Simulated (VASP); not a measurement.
Given:

```
CELL_PARAMETERS angstrom
      0.00000     3.16808     3.16808
      3.16808     0.00000     3.16808
      3.16808     3.16808     0.00000
ATOMIC_POSITIONS crystal
  Hg 0.00000 0.00000 0.00000
  Se 0.25000 0.25000 0.25000
```

Computed with revPBE GGA, VASP's PBE PAW potentials (set 64) (plane waves; VASP). Settings: 520 eV cut-off, 9×9×9 Γ-centred mesh, first-order Methfessel-Paxton smearing of 0.10 eV, potentials Hg Se.

Unless said otherwise, spin-orbit coupling is left out, though it shifts the bands of the heavy elements here.

Estimate the energy per atom (σ→0), band gap (on the k-mesh) with the smallest direct gap where there is one.

The band gap (on the k-mesh) is none (metal, semimetal or under 0.01 eV) and the energy per atom (σ→0) is -1.737 eV/atom.

Total energies compare only between runs with the same potentials, cut-off and functional.

The compound is HgSe in the zinc blende structure. It was relaxed first, which changed the volume by +13 %. The start is the result of an earlier pass.
